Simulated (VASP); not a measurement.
# BaSrTi2O6 (P1) in VASP: single point with PBEsol

Aim: the single point of BaSrTi2O6 with PBEsol.

Program: VASP 6.6.1. These are calculated values, not measurements. Logs are shortened: lines on timing, memory, paths and dates and some standing lists are left out, and cuts for length are marked.

## Step 1: The cell of the first run

The typed cell holds 40 atoms: a = 7.881 Å, b = 7.881 Å, c = 7.881 Å, α = 90.00°, β = 90.00°, γ = 90.00°.

## Step 2: Single point, PBEsol

The input, INCAR:

```
SYSTEM = BaSrTi2O6
ALGO = Normal
EDIFF = 1E-6
ENCUT = 520
GGA = PS
ISIF = 2
ISMEAR = -1
ISYM = 0
LASPH = .TRUE.
LCHARG = .FALSE.
LREAL = Auto
LWAVE = .FALSE.
NBANDS = 186
NELM = 80
PREC = Accurate
SIGMA = 0.05
```

The input, KPOINTS:

```
Automatic mesh
0
Gamma
  1 1 1
  0.25 0.25 0.25
```

The input, POSCAR:

```
BaSrTi2O6
1.0
    7.8806669658      0.0000000000      0.0000000000
    0.0000000000      7.8806669658      0.0000000000
    0.0000000000      0.0000000000      7.8806669658
Ba Sr Ti O
4 4 8 24
Direct
    0.9972550000      0.9966940000      0.9963840000
    0.9973280000      0.9966350000      0.4963480000
    0.9974420000      0.4971400000      0.4965130000
    0.4977310000      0.9968190000      0.9965310000
    0.9938260000      0.4942600000      0.9932120000
    0.4948850000      0.9931770000      0.4931880000
    0.4951990000      0.4944600000      0.9934930000
    0.4950770000      0.4944970000      0.4935260000
    0.2452260000      0.2452640000      0.2418600000
    0.2458860000      0.2445570000      0.7418630000
    0.2457110000      0.7399370000      0.2418720000
    0.2458720000      0.7401390000      0.7426340000
    0.7408030000      0.2452290000      0.2426030000
    0.7405690000      0.2450160000      0.7418390000
    0.7412950000      0.7402070000      0.2424890000
    0.7408590000      0.7406010000      0.7424940000
    0.2549260000      0.2585210000      0.0027870000
    0.2590400000      0.2544070000      0.5027880000
    0.2555900000      0.7464190000      0.0028410000
    0.2585670000      0.7510140000      0.5030310000
    0.7515450000      0.2580460000      0.0030520000
    0.7469560000      0.2551400000      0.5028500000
    0.7509130000      0.7473320000      0.0030820000
    0.7477980000      0.7503700000      0.5030760000
    0.0045810000      0.2560090000      0.2490650000
    0.0048260000      0.2558130000      0.7537550000
    0.0048020000      0.7480200000      0.2495700000
    0.0047990000      0.7484330000      0.7534960000
    0.5032600000      0.2560430000      0.2530840000
    0.5033320000      0.2585600000      0.7524720000
    0.5034990000      0.7508900000      0.2550360000
    0.5033540000      0.7481640000      0.7508150000
    0.2562820000      0.0042910000      0.2536910000
    0.2565560000      0.0040880000      0.7490620000
    0.2589740000      0.5027810000      0.2524140000
    0.2565080000      0.5027650000      0.7530730000
    0.7489010000      0.0043000000      0.2535090000
    0.7485350000      0.0043150000      0.7495290000
    0.7486800000      0.5028450000      0.2507400000
    0.7514380000      0.5030170000      0.7550830000
```

Potentials or basis: VASP PAW PBE potentials, release 64 (Ba_sv, Sr_sv, Ti_sv, O).

Run with:

```sh
$ cat potpaw_PBE.64/Ba_sv/POTCAR potpaw_PBE.64/Sr_sv/POTCAR potpaw_PBE.64/Ti_sv/POTCAR potpaw_PBE.64/O/POTCAR > POTCAR
$ mpirun -np 1 vasp_std > vasp.out
```

OUTCAR:

```text
SYSTEM = BaSrTi2O6
   EDIFF = 1E-6
   ENCUT = 520
   GGA = PS
   ISIF = 2
   ISMEAR = -1
   ISYM = 0
   LASPH = .TRUE.
   LREAL = Auto
   NELM = 80
   PREC = Accurate

 ion  position               nearest neighbor table
   1  0.997  0.997  0.996-  28 2.74  38 2.76  23 2.76  27 2.80  26 2.80  37 2.82  34 2.82  21 2.83
                            19 2.84  25 2.85  33 2.88  17 2.90   9 3.38  11 3.42  10 3.42  13 3.42
   2  0.997  0.997  0.496-  37 2.74  27 2.76  24 2.76  33 2.80  38 2.80  28 2.82  25 2.82  20 2.83
                            22 2.84  34 2.85  26 2.88  18 2.90  10 3.38  14 3.42   9 3.42  12 3.42
   3  0.997  0.497  0.497-  25 2.72  22 2.75  39 2.76  27 2.77  26 2.78  24 2.80  18 2.81  40 2.81
                            35 2.82  28 2.83  20 2.87  36 2.87  12 3.36  11 3.39  16 3.40  10 3.40
   4  0.498  0.997  0.997-  34 2.72  19 2.75  32 2.76  38 2.77  33 2.78  23 2.80  31 2.81  17 2.81
                            30 2.82  37 2.83  21 2.87  29 2.87  13 3.36  14 3.39  15 3.40   9 3.40
   5  0.994  0.494  0.993-  26 2.66  21 2.67  40 2.68  28 2.75  25 2.76  23 2.77  17 2.77  39 2.80
                            36 2.81  27 2.84  19 2.87  35 2.92  11 3.40  15 3.40  12 3.41   9 3.41
   6  0.495  0.993  0.493-  33 2.67  20 2.67  31 2.68  37 2.75  34 2.76  24 2.76  18 2.77  32 2.80
                            29 2.81  38 2.84  22 2.87  30 2.92  14 3.40  16 3.40  13 3.41  10 3.41
   7  0.495  0.494  0.993-  17 2.65  30 2.66  36 2.67  19 2.74  21 2.75  40 2.76  35 2.76  32 2.77
                            29 2.78  23 2.84  39 2.85  31 2.89  15 3.37  16 3.38  11 3.38  13 3.38
   8  0.495  0.494  0.494-  18 2.65  35 2.66  29 2.67  22 2.74  20 2.75  31 2.76  30 2.76  39 2.77
                            36 2.78  24 2.84  32 2.85  40 2.89  16 3.37  15 3.38  14 3.38  12 3.39
   9  0.245  0.245  0.242-  17 1.89  25 1.90  33 1.90  35 2.03  29 2.04  18 2.06   1 3.38   4 3.40
                             7 3.40   5 3.41   8 3.42   2 3.42   6 3.43   3 3.43
  10  0.246  0.245  0.742-  18 1.89  34 1.90  26 1.90  30 2.03  36 2.04  17 2.06   2 3.38   3 3.40
                             8 3.40   6 3.41   7 3.42   1 3.42   5 3.43   4 3.43
  11  0.246  0.740  0.242-  35 1.87  19 1.89  27 1.90  31 2.04  20 2.06  33 2.09   7 3.38   3 3.39
                             5 3.40   8 3.40   1 3.42   6 3.43   4 3.43   2 3.46
[... 32 lines left out ...]
  39  0.749  0.503  0.251-  15 1.87  13 2.03   3 2.76   8 2.77   5 2.80   7 2.85
  40  0.751  0.503  0.755-  16 1.88  14 2.04   5 2.68   7 2.76   3 2.81   8 2.89

IMPORTANT INFORMATION: All symmetrisations will be switched off!
NOSYMM: (Re-)initialisation of all symmetry stuff for point group C_1.

----------------------------------------------------------------------------------------

                                     Primitive cell

  volume of cell :     489.4281

  direct lattice vectors                    reciprocal lattice vectors
     7.880666966  0.000000000  0.000000000     0.126892813  0.000000000  0.000000000
     0.000000000  7.880666966  0.000000000     0.000000000  0.126892813  0.000000000
     0.000000000  0.000000000  7.880666966     0.000000000  0.000000000  0.126892813

  length of vectors
     7.880666966  7.880666966  7.880666966     0.126892813  0.126892813  0.126892813

  position of ions in fractional coordinates (direct lattice)
     0.997255000  0.996694000  0.996384000
     0.997328000  0.996635000  0.496348000
     0.997442000  0.497140000  0.496513000
     0.497731000  0.996819000  0.996531000
     0.993826000  0.494260000  0.993212000
     0.494885000  0.993177000  0.493188000
[... 32 lines left out ...]
     0.748680000  0.502845000  0.250740000
     0.751438000  0.503017000  0.755083000

  ion indices of the primitive-cell ions
   primitive index   ion index
                 1           1
                 2           2
                 3           3
                 4           4
                 5           5
                 6           6
[... 32 lines left out ...]
                39          39
                40          40

----------------------------------------------------------------------------------------

 KPOINTS: Automatic mesh

Automatic generation of k-mesh.
 Grid dimensions read from file:
 generate k-points for:    1    1    1

 Generating k-lattice:

  Cartesian coordinates                     Fractional coordinates (reciprocal lattice)
     0.126892813  0.000000000  0.000000000     1.000000000  0.000000000  0.000000000
     0.000000000  0.126892813  0.000000000     0.000000000  1.000000000  0.000000000
     0.000000000  0.000000000  0.126892813     0.000000000  0.000000000  1.000000000

  Length of vectors
     0.126892813  0.126892813  0.126892813

  Shift w.r.t. Gamma in fractional coordinates (k-lattice)
     0.250000000  0.250000000  0.250000000

 Subroutine IBZKPT returns following result:
 ===========================================

 Found      4 irreducible k-points:

 Following reciprocal coordinates:
            Coordinates               Weight
  0.250000  0.250000  0.250000      2.000000
 -0.250000  0.250000  0.250000      2.000000
 -0.250000 -0.250000  0.250000      2.000000
  0.250000 -0.250000  0.250000      2.000000
   k-points           NKPTS =      4   k-points in BZ     NKDIM =      4   number of bands    NBANDS=    186
   number of dos      NEDOS =    301   number of ions     NIONS =     40
   total plane-waves  NPLWV = 216000
   dimension x,y,z NGX =    60 NGY =   60 NGZ =   60
   dimension x,y,z NGXF=   120 NGYF=  120 NGZF=  120
   ions per type =               4   4   8  24
   NGX,Y,Z   is equivalent  to a cutoff of  12.66, 12.66, 12.66 a.u.
   NGXF,Y,Z  is equivalent  to a cutoff of  25.31, 25.31, 25.31 a.u.
 SYSTEM =  BaSrTi2O6
   PREC   = accura    normal or accurate (medium, high low for compatibility)
   ISTART =      0    job   : 0-new  1-cont  2-samecut
   ICHARG =      2    charge: 1-file 2-atom 10-const
   ISPIN  =      1    spin polarized calculation?
   LNONCOLLINEAR =      F non collinear calculations
   LSORBIT =      F    spin-orbit coupling
   LASPH  =      T    aspherical Exc in radial PAW
   ENCUT  =  520.0 eV  38.22 Ry    6.18 a.u.  14.65 14.65 14.65*2*pi/ulx,y,z
   NELM   =     80;   NELMIN=  2; NELMDL= -5     # of ELM steps
   EDIFF  = 0.1E-05   stopping-criterion for ELM
   LREAL  =      T    real-space projection
   EDIFFG = 0.1E-04   stopping-criterion for IOM
   NSW    =      0    number of steps for IOM
   IBRION =     -1    ionic relax: 0-MD 1-quasi-New 2-CG
   NFREE  =      0    steps in history (QN), initial steepest desc. (CG)
   ISIF   =      2    stress and relaxation
   ISYM   =      0    0-nonsym 1-usesym 2-fastsym
   POTIM  = 0.5000    time-step for ionic-motion
   TEBEG  =    0.0;   TEEND  =   0.0 temperature during run
   PSTRESS=    0.0 pullay stress
   NELECT =     320.0000    total number of electrons
   NUPDOWN=      -1.0000    fix difference up-down
   EMIN   =  10.00;   EMAX   =-10.00  energy-range for DOS
   EFERMI =   0.00;   METHOD = LEGACY
   ISMEAR =    -1;   SIGMA  =   0.05  broadening in eV -4-tet -1-fermi 0-gaus
   EFERMI_NEDOS =   21; number of points for ismear=-14 and -15
   IALGO  =     38    algorithm
   IMIX   =      4    mixing-type and parameters
     AMIX     =   0.40;   BMIX     =  1.00
     AMIX_MAG =   1.60;   BMIX_MAG =  1.00
  volume/ion in A,a.u.               =      12.24        82.57
  Fermi-wavevector in a.u.,A,eV,Ry     =   1.420895  2.685101 27.469364  2.018941
  Thomas-Fermi vector in A             =   2.541762
   LORBIT       =      0    0 simple, 1 ext, 2 COOP (PROOUT), +10 PAW based schemes
   GGA     = PS    functional components
   LHFCALC =     F    Hartree Fock is set to
   AEXX    =    0.0000 exact exchange contribution
   IVDW    =     0    specifies the selected vdW correction
   LEPSILON=     F    determine dielectric tensor
   LRPA    =     F    only Hartree local field effects (RPA)
 non-spin polarized calculation
  energy-cutoff  :      520.00
  volume of cell :      489.43
 maximum number of plane-waves:     13202
 NGX is ok and might be reduce to    60
   NGX = 29   NGY = 29   NGZ = 29

 number of electron     319.9999987 magnetization

 Free energy of the ion-electron system (eV)
  ---------------------------------------------------
  ext. energy  EPLUGINS =         0.00000000
  ---------------------------------------------------
  free energy    TOTEN  =      -335.98240247 eV

  energy without entropy =     -335.98240247  energy(sigma->0) =     -335.98240247

 E-fermi :   4.9657     XC(G=0): -11.5756

 val. band max:        3.7224061061   @ k =   0.2500   0.2500   0.2500
 cond. band min:       6.3803251676   @ k =   0.2500  -0.2500   0.2500
 fundamental gap:      2.6579190615
 Fermi energy:         4.9656693396

 k-point     1 :       0.2500    0.2500    0.2500
  band No.  band energies     occupation
      1     -52.1730      2.00000
      2     -52.1719      2.00000
      3     -52.1707      2.00000
      4     -52.1705      2.00000
      5     -52.1690      2.00000
      6     -52.1686      2.00000
[... 164 lines left out ...]
    171       7.5203      0.00000
    172       7.5267      0.00000

 k-point     2 :      -0.2500    0.2500    0.2500
  band No.  band energies     occupation
      1     -52.1729      2.00000
      2     -52.1719      2.00000
      3     -52.1707      2.00000
      4     -52.1705      2.00000
      5     -52.1690      2.00000
      6     -52.1686      2.00000
[... 164 lines left out ...]
    171       7.5572      0.00000
    172       7.5613      0.00000

 k-point     3 :      -0.2500   -0.2500    0.2500
  band No.  band energies     occupation
      1     -52.1729      2.00000
      2     -52.1719      2.00000
      3     -52.1707      2.00000
      4     -52.1705      2.00000
      5     -52.1690      2.00000
      6     -52.1686      2.00000
[... 164 lines left out ...]
    171       7.5580      0.00000
    172       7.5587      0.00000

 k-point     4 :       0.2500   -0.2500    0.2500
  band No.  band energies     occupation
      1     -52.1729      2.00000
      2     -52.1719      2.00000
      3     -52.1707      2.00000
      4     -52.1705      2.00000
      5     -52.1690      2.00000
      6     -52.1686      2.00000
[... 164 lines left out ...]
    171       7.5574      0.00000
    172       7.5616      0.00000
 [bands above 172 left out]

------------------------ aborting loop because EDIFF is reached ----------------------------------------

  FORCE on cell =-STRESS in cart. coord.  units (eV):
  Direction    XX          YY          ZZ          XY          YZ          ZX
  --------------------------------------------------------------------------------------
  -------------------------------------------------------------------------------------
  Total        4.3708141      4.5060409      4.6978830      0.6820000      0.6572567      0.6372825
  in kB       14.3081667     14.7508412     15.3788496      2.2325748      2.1515760      2.0861890
  external PRESSURE =      14.8126192 kB  Pullay stress =       0.0000000 kB

 VOLUME and BASIS-vectors are now :
 -----------------------------------------------------------------------------
  energy-cutoff  :      520.00
  volume of cell :      489.43
      direct lattice vectors                 reciprocal lattice vectors
     7.880666966  0.000000000  0.000000000     0.126892813  0.000000000  0.000000000
     0.000000000  7.880666966  0.000000000     0.000000000  0.126892813  0.000000000
     0.000000000  0.000000000  7.880666966     0.000000000  0.000000000  0.126892813

 POSITION                                       TOTAL-FORCE (eV/Angst)
 -----------------------------------------------------------------------------------
      7.85903      7.85461      7.85217         0.033376      0.035599      0.033088
      7.85961      7.85415      3.91155         0.032007      0.035529      0.035080
      7.86051      3.91779      3.91285         0.033632      0.035251      0.035357
      3.92245      7.85560      7.85333         0.034268      0.035750      0.034245
      7.83201      3.89510      7.82717         0.018364      0.022513      0.018009
      3.90002      7.82690      3.88665         0.022250      0.016919      0.017915
[... 32 lines left out ...]
      5.90010      3.96275      1.97600        -0.057081     -0.059019     -0.051459
      5.92183      3.96411      5.95056        -0.052012     -0.070631     -0.003331
 -----------------------------------------------------------------------------------
    total drift:                               -0.007051     -0.017410     -0.003244

  FREE ENERGIE OF THE ION-ELECTRON SYSTEM (eV)
  ---------------------------------------------------
  free  energy   TOTEN  =      -335.9824024707 eV

  energy  without entropy=     -335.9824024706  energy(sigma->0) =     -335.98240247
```

It took 27 min on 1 thread of Intel Xeon 8259CL, shared host; peak memory 0.65 GiB.

Results:

```yaml
Free_energy: -335.9824 eV
Pressure: 1.5 GPa
Largest_force: 0.193 eV/Å
Band_gap_on_the_k_mesh: 2.66 eV (least direct gap 2.68 eV)
```

Forces in eV/Å, atoms in the order of the input:
```
Ba   0.033  0.036  0.033
Ba   0.032  0.036  0.035
Ba   0.034  0.035  0.035
Ba   0.034  0.036  0.034
Sr   0.018  0.023  0.018
Sr   0.022  0.017  0.018
Sr   0.020  0.021  0.020
Sr   0.020  0.023  0.018
Ti   0.104  0.118  0.098
Ti   0.119  0.115  0.100
Ti   0.096  0.085  0.085
Ti   0.108  0.094  0.103
Ti   0.097  0.119  0.103
Ti   0.089  0.111  0.088
Ti   0.089  0.075  0.096
Ti   0.078  0.085  0.101
O   -0.039  0.010 -0.052
O    0.012 -0.042 -0.050
O   -0.036 -0.077 -0.056
O    0.011 -0.034 -0.059
O   -0.036  0.009 -0.061
O   -0.079 -0.039 -0.055
O   -0.027 -0.084 -0.060
O   -0.084 -0.028 -0.059
O   -0.041 -0.023 -0.066
O   -0.055 -0.019 -0.010
O   -0.057 -0.054 -0.058
O   -0.052 -0.063 -0.015
O   -0.055 -0.015 -0.013
O   -0.062 -0.002 -0.053
O   -0.068 -0.051 -0.002
O   -0.057 -0.057 -0.054
O   -0.014 -0.054 -0.008
O   -0.024 -0.042 -0.069
O    0.003 -0.065 -0.050
O   -0.012 -0.059 -0.011
O   -0.064 -0.051 -0.013
O   -0.050 -0.057 -0.059
O   -0.057 -0.059 -0.051
O   -0.052 -0.071 -0.003
```

Levels at points of the mesh, in eV from the valence-band top:
```csv
k point,band 157,band 158,band 159,band 160,band 161,band 162,band 163,band 164
"(0.25, 0.25, 0.25)",-0.12,-0.11,-0.11,0.00,2.81,2.81,2.81,2.89
```

Caveat: the PAW data sets were made with another functional, which shifts forces and pressure a little; spin-orbit coupling is left out, which moves the levels of the heavy elements; a shifted mesh leaves out Γ, where band edges can lie.
